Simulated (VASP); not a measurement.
A convergence study with VASP on InN (space group no. 186 when undisturbed): one setting is varied, all else stays as given below, so the limit is that of these other settings. One atom is moved off its site, so that forces are finite.

```xyz
4
Lattice="1.7611 -3.0504 0.0000 1.7611 3.0504 0.0000 0.0000 0.0000 5.6715" Properties=species:S:1:pos:R:3 pbc="T T T"
In     1.7611    -1.0168     2.8857
In     1.7611     1.0168     0.0000
N      1.7611    -1.0168     4.9852
N      1.7611     1.0168     2.1495
```

The numbers are results of PBE GGA, VASP's PBE PAW potentials (set 64) (plane waves; VASP), not measurements. The tightest run used: 400 eV cut-off, 17×17×9 Γ-centred mesh, Fermi-Dirac smearing of 0.050 eV, potentials In_d N.

The settings run are 2×2×1 mesh; 3×3×2 mesh; 4×4×2 mesh; 4×4×3 mesh; 5×5×3 mesh; 6×6×3 mesh; 6×6×4 mesh; 7×7×4 mesh; 8×8×4 mesh; 9×9×5 mesh; 10×10×6 mesh; 11×11×6 mesh; 13×13×7 mesh; 14×14×8 mesh; 15×15×9 mesh; 17×17×9 mesh. From which on does the stress (every component) stay within 0.2 GPa of the tightest run?

From 5×5×3 mesh on: it is off by 0.13 there and by no more than 0.2 in any finer run, while 4×4×3 mesh is off by 0.31.
```
setting       E (eV/atom)  pressure (GPa)  largest force (eV/Å)  irreducible k-points  difference judged (GPa)
------------  -----------  --------------  --------------------  --------------------  -----------------------
2×2×1 mesh        -5.0963            7.66                 0.543                     2                     6.13
3×3×2 mesh        -5.2644            6.16                 0.828                     6                     1.17
4×4×2 mesh        -5.3131            5.70                 0.880                     8                     0.40
4×4×3 mesh        -5.3132            5.59                 0.895                     9                     0.31
5×5×3 mesh        -5.3238            5.47                 0.910                    12                     0.13
6×6×3 mesh        -5.3269            5.44                 0.916                    17                     0.08
6×6×4 mesh        -5.3277            5.42                 0.919                    24                     0.08
7×7×4 mesh        -5.3285            5.40                 0.921                    28                     0.05
8×8×4 mesh        -5.3287            5.37                 0.923                    35                     0.02
9×9×5 mesh        -5.3291            5.37                 0.925                    50                     0.02
10×10×6 mesh      -5.3293            5.37                 0.926                    72                     0.01
11×11×6 mesh      -5.3292            5.35                 0.926                    84                     0.01
13×13×7 mesh      -5.3293            5.36                 0.927                   126                     0.00
14×14×8 mesh      -5.3293            5.35                 0.927                   168                     0.00
15×15×9 mesh      -5.3293            5.35                 0.927                   211                     0.00
17×17×9 mesh      -5.3294            5.35                 0.927                   261                     0.00
```

Left out are rungs that failed or repeat a setting and relaxations that didn't move; long series are thinned to 24 rows.

The structure is a typed InN crystal (space group no. 186). The cell was not relaxed at this level, it is distorted from the ideal structure.
